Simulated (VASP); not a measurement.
Consider the following.

```yaml
crystal:
  lattice:
    - [1.73551, 1.00200, 6.65711]
    - [-1.73551, 1.00200, 6.65711]
    - [0.00000, -2.00399, 6.65711]
  atoms:
    - { symbol: Cr, position: [0.00099, 0.00099, 0.00099] }
    - { symbol: Ag, position: [0.15355, 0.15355, 0.15355] }
    - { symbol: S, position: [0.73415, 0.73415, 0.73415] }
    - { symbol: S, position: [0.27272, 0.27272, 0.27272] }
```

All values below come from PBEsol GGA, VASP's PBE PAW potentials (set 64) (plane waves; VASP). Numerical set-up: 400 eV cut-off, 8×8×8 Γ-centred mesh, tetrahedra with Blöchl corrections, potentials Cr_pv Ag S.

The run has a spin-polarised start. With one Cr per cell, the Cr layers can only order ferromagnetically; antiferromagnetic order, which the real compound takes at low temperature, would need a larger cell.

**Question.** Predict the cell moment, energy per atom (σ→0).

**Answer.** 
```
Item                           Result
---------------------  --------------
cell moment                   3.00 μB
energy per atom (σ→0)  -6.046 eV/atom
```

**Question.** Give the moment on each site (PAW-sphere projection).

**Answer.** 
```tsv
site	moment (μB)
Cr1	2.83
Ag2	0.03
S3	-0.02
S4	-0.07
```

For the total energy, only differences to runs with the same potentials and settings are physical.

The structure comes from a computed database's CrAgS2 entry (R3m); how it stands against other phases isn't given here. It was relaxed first, which changed the volume by -5 %.
